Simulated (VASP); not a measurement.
Calculation: r2SCAN meta-GGA, VASP's PBE PAW potentials (set 64) (plane waves; VASP).

The input files of a VASP run:

INCAR:
```
SYSTEM=Ag2O
PREC=Accurate; ENCUT=520; LREAL=F
LASPH=T
EDIFF=1E-7; NELM=100; ALGO=Normal
LMAXMIX=4; LMIXTAU=T
ISMEAR=-5
METAGGA=R2SCAN
ISIF=2
LWAVE=F; LCHARG=F; LORBIT=11
NEDOS=601
LEFG=T
```

File POSCAR:
```
Ag2O
1
    4.7539795722     0.0000000000     0.0000000000
    0.0000000000     4.7539795722     0.0000000000
    0.0000000000     0.0000000000     4.7539795722
Ag O
4 2
Direct
  0.7500000000   0.2500000000   0.7500000000
  0.2500000000   0.7500000000   0.7500000000
  0.7500000000   0.7500000000   0.2500000000
  0.2500000000   0.2500000000   0.2500000000
  0.0000000000   0.0000000000   0.0000000000
  0.5000000000   0.5000000000   0.5000000000
```

File KPOINTS_OPT:
```
k-points along high-symmetry lines
10
Line-mode
Reciprocal
  0.000000   0.000000   0.000000 ! GAMMA
  0.000000   0.500000   0.000000 ! X

  0.000000   0.500000   0.000000 ! X
  0.500000   0.500000   0.000000 ! M

  0.500000   0.500000   0.000000 ! M
  0.000000   0.000000   0.000000 ! GAMMA

  0.000000   0.000000   0.000000 ! GAMMA
  0.500000   0.500000   0.500000 ! R

  0.500000   0.500000   0.500000 ! R
  0.000000   0.500000   0.000000 ! X

  0.500000   0.500000   0.500000 ! R
  0.500000   0.500000   0.000000 ! M
```

KPOINTS:
```
Automatic mesh
0
Gamma
5 5 5
0 0 0
```

POTCAR, in this order: Ag O (PBE.64 set). Program: vasp_std.

What VASP printed:

**OSZICAR**
```
       N       E                     dE             d eps       ncg     rms          rms(c)
DAV:   1     0.304769622332E+03    0.30477E+03   -0.29427E+04   660   0.167E+03
DAV:   2    -0.959931478952E+02   -0.40076E+03   -0.38820E+03   734   0.369E+02
DAV:   3    -0.119454425267E+03   -0.23461E+02   -0.23217E+02   725   0.882E+01
DAV:   4    -0.119787175824E+03   -0.33275E+00   -0.33226E+00   707   0.113E+01
DAV:   5    -0.119791508337E+03   -0.43325E-02   -0.43308E-02   774   0.121E+00    0.212E+01
DAV:   6    -0.101242234038E+03    0.18549E+02   -0.33541E+01   802   0.512E+01    0.170E+01
DAV:   7    -0.979263771385E+02    0.33159E+01   -0.27464E+00   664   0.137E+01    0.102E+01
DAV:   8    -0.100202171757E+03   -0.22758E+01   -0.23421E+00   660   0.129E+01    0.291E+00
DAV:   9    -0.983520766743E+02    0.18501E+01   -0.95212E-01   660   0.746E+00    0.987E-01
DAV:  10    -0.983374495903E+02    0.14627E-01   -0.66118E-02   774   0.229E+00    0.422E-01
DAV:  11    -0.982294016830E+02    0.10805E+00   -0.69943E-02   661   0.174E+00    0.427E-01
DAV:  12    -0.983163376646E+02   -0.86936E-01   -0.44752E-02   668   0.168E+00    0.860E-02
DAV:  13    -0.983483674262E+02   -0.32030E-01   -0.25848E-02   662   0.135E+00    0.208E-01
DAV:  14    -0.983513314758E+02   -0.29640E-02   -0.20638E-03   667   0.322E-01    0.784E-02
DAV:  15    -0.983513058738E+02    0.25602E-04   -0.38325E-05   720   0.435E-02    0.773E-02
DAV:  16    -0.983516615345E+02   -0.35566E-03   -0.25535E-04   665   0.117E-01    0.579E-02
DAV:  17    -0.983515936452E+02    0.67889E-04   -0.16415E-04   663   0.116E-01    0.980E-02
DAV:  18    -0.983522813244E+02   -0.68768E-03   -0.20999E-04   661   0.163E-01    0.132E-01
DAV:  19    -0.983521527397E+02    0.12858E-03   -0.92090E-05   792   0.628E-02    0.875E-02
DAV:  20    -0.983521418455E+02    0.10894E-04   -0.50410E-04   699   0.130E-01    0.320E-02
DAV:  21    -0.983521391707E+02    0.26748E-05   -0.11020E-05   676   0.278E-02    0.292E-02
DAV:  22    -0.983521560613E+02   -0.16891E-04   -0.73580E-06   752   0.194E-02    0.330E-02
DAV:  23    -0.983521698468E+02   -0.13785E-04   -0.11154E-04   814   0.658E-02    0.113E-02
DAV:  24    -0.983521686283E+02    0.12185E-05   -0.12233E-05   779   0.259E-02    0.258E-03
DAV:  25    -0.983521687393E+02   -0.11097E-06   -0.73456E-07   630   0.519E-03    0.347E-03
DAV:  26    -0.983521687122E+02    0.27152E-07   -0.37529E-07   544   0.377E-03
   1 F= -.98352169E+02 E0= -.98352169E+02  d E =0.000000E+00
       N       E                     dE             ncg
       N       E                     dE             ncg
       N       E                     dE             ncg
       N       E                     dE             ncg
       N       E                     dE             ncg
       N       E                     dE             ncg
```

OUTCAR:
```
------------------------ aborting loop because EDIFF is reached ----------------------------------------
  FORCE on cell =-STRESS in cart. coord.  units (eV):
  Direction    XX          YY          ZZ          XY          YZ          ZX
  --------------------------------------------------------------------------------------
  Total        0.0007591      0.0007591      0.0007591     -0.0000000     -0.0000000      0.0000000
  in kB        0.0113202      0.0113202      0.0113202     -0.0000000     -0.0000000      0.0000000
  external PRESSURE =       0.0113202 kB  Pullay stress =       0.0000000 kB
  volume of cell :      107.44
      direct lattice vectors                 reciprocal lattice vectors
     4.753979572  0.000000000  0.000000000     0.210350084  0.000000000  0.000000000
     0.000000000  4.753979572  0.000000000     0.000000000  0.210350084  0.000000000
     0.000000000  0.000000000  4.753979572     0.000000000  0.000000000  0.210350084
 POSITION                                       TOTAL-FORCE (eV/Angst)
 -----------------------------------------------------------------------------------
      3.56548      1.18849      3.56548         0.000000      0.000000     -0.000000
      1.18849      3.56548      3.56548        -0.000000     -0.000000      0.000000
      3.56548      3.56548      1.18849        -0.000000      0.000000     -0.000000
      1.18849      1.18849      1.18849         0.000000     -0.000000     -0.000000
      0.00000      0.00000      0.00000        -0.000000     -0.000000      0.000000
      2.37699      2.37699      2.37699        -0.000000     -0.000000      0.000000
 -----------------------------------------------------------------------------------
    total drift:                                0.000000      0.000000      0.000000
  FREE ENERGIE OF THE ION-ELECTRON SYSTEM (eV)
  ---------------------------------------------------
  free  energy   TOTEN  =       -98.3521687122 eV

  energy  without entropy=      -98.3521687122  energy(sigma->0) =      -98.35216871

 total charge

# of ion       s       p       d       tot
------------------------------------------
    1        0.411   0.237   9.199   9.847
    2        0.411   0.237   9.199   9.847
    3        0.411   0.237   9.199   9.847
    4        0.411   0.237   9.199   9.847
    5        1.553   3.428   0.000   4.981
    6        1.553   3.428   0.000   4.981
--------------------------------------------------
tot          4.748   7.803  36.797  49.348

 Electric field gradients after diagonalization (V/A^2)
 (convention: |V_zz| > |V_xx| > |V_yy|)
----------------------------------------------------------------------
 ion       V_xx      V_yy      V_zz     asymmetry (V_yy - V_xx)/ V_zz
----------------------------------------------------------------------
   1      86.950    86.950  -173.900       0.000
   2      86.950    86.950  -173.900       0.000
   3      86.950    86.950  -173.900       0.000
   4      86.950    86.950  -173.900       0.000
   5       0.000     0.000     0.000      -0.081
   6       0.000     0.000     0.000      -0.248
```
(Selected blocks of OUTCAR.)

### OUTCAR
```
 val. band max:        4.2127737826   @ k =   0.0000   0.0000   0.0000

 cond. band min:       4.4514860450   @ k =   0.0000   0.0000   0.0000


 Fermi energy:         4.2579850692

 k-point     1 :       0.0000    0.0000    0.0000
  band No.  band energies     occupation
      1     -15.5503      2.00000
      2     -14.9149      2.00000
      3      -2.6195      2.00000
      4      -2.6195      2.00000
      5      -2.6195      2.00000
      6      -0.3181      2.00000
      7      -0.1038      2.00000
      8      -0.1038      2.00000
      9       0.1131      2.00000
     10       0.1131      2.00000
     11       0.1131      2.00000
     12       0.5428      2.00000
     13       0.5428      2.00000
     14       0.5428      2.00000
     15       0.9786      2.00000
     16       0.9786      2.00000
     17       1.1574      2.00000
     18       1.1574      2.00000
     19       1.1574      2.00000
     20       1.3485      2.00000
     21       1.3485      2.00000
     22       1.3485      2.00000
     23       1.4758      2.00000
     24       1.4758      2.00000
     25       1.4758      2.00000
     26       4.2128      2.00000
     27       4.2128      2.00000
     28       4.2128      2.00000
     29       4.4515      0.00000
     30       6.6390      0.00000
     31       6.6390      0.00000
     32      11.8992      0.00000
     33      11.8992      0.00000

 k-point     2 :       0.2000    0.0000    0.0000
  band No.  band energies     occupation
      1     -15.4922      2.00000
      2     -14.9785      2.00000
      3      -2.4865      2.00000
      4      -2.4865      2.00000
      5      -2.4326      2.00000
      6      -0.3901      2.00000
      7      -0.3792      2.00000
      8      -0.3792      2.00000
      9      -0.1343      2.00000
     10      -0.0012      2.00000
     11       0.1599      2.00000
     12       0.3777      2.00000
     13       0.5688      2.00000
     14       0.5688      2.00000
     15       1.0130      2.00000
...
```

The compound is Ag2O in the cuprite structure. It was relaxed first.
